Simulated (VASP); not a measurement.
```
AgInSe2
1.0
   -3.07035     3.07035     5.94420
    3.07035    -3.07035     5.94420
    3.07035     3.07035    -5.94420
Ag In Se
2 2 4
Cartesian
  0.00000   3.07035   2.97210
  0.00000   0.00000   0.00000
  3.07035   0.00000   2.97210
  0.00000   0.00000   5.94420
  1.53517   1.57325  -1.48605
  1.53517   1.49709   4.45815
  4.56744   1.53517   1.48605
 -1.49709   1.53517   7.43025
```

Method: r2SCAN meta-GGA, VASP's PBE PAW potentials (set 64) (plane waves; VASP). Settings: 400 eV cut-off, 6×6×6 Γ-centred mesh, tetrahedra with Blöchl corrections, potentials Ag In_d Se.

The cores are frozen, which limits the accuracy of field gradients.

Task: Give the principal components of the electric field gradient (V/Å²) and the asymmetry η at each nucleus.

Result: 
| atom | Vxx | Vyy | Vzz | η |
|---|---|---|---|---|
| Ag1 | -9.2 | -9.2 | 18.5 | 0.00 |
| Ag2 | -9.2 | -9.2 | 18.5 | 0.00 |
| In3 | 1.5 | 1.5 | -2.9 | 0.00 |
| In4 | 1.5 | 1.5 | -2.9 | 0.00 |
| Se5 | 134.1 | 23.2 | -157.2 | 0.70 |
| Se6 | 134.1 | 23.2 | -157.2 | 0.70 |
| Se7 | 134.1 | 23.2 | -157.2 | 0.70 |
| Se8 | 134.1 | 23.2 | -157.2 | 0.70 |

The structure was generated: InAgSe2 was put into the chalcopyrite type (I-42d), which need not be its known phase. It was relaxed first.
